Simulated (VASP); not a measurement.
```
CELL_PARAMETERS angstrom
      1.66112     0.95905     6.70563
     -1.66112     0.95905     6.70563
      0.00000    -1.91810     6.70563
ATOMIC_POSITIONS crystal
  Mo 0.00002 0.00002 0.00002
  Se 0.74888 0.74888 0.74888
  Se 0.58440 0.58440 0.58440
```

The numbers are results of r2SCAN meta-GGA, VASP's PBE PAW potentials (set 64) (plane waves; VASP), not measurements. Settings: 400 eV cut-off, 9×9×9 Γ-centred mesh, tetrahedra with Blöchl corrections, potentials Mo_sv Se.

The cores are frozen, which limits the accuracy of field gradients.

Give the principal components of the electric field gradient (V/Å²) and the asymmetry η at each nucleus.

```csv
atom,Vxx,Vyy,Vzz,η
Mo1,37.8,37.8,-75.6,0.00
Se2,53.2,53.2,-106.4,0.00
Se3,51.9,51.9,-103.8,0.00
```

The structure was generated: MoSe2 was put into the 3R-MoS2 type (R3m), which need not be its known phase. It was relaxed first.
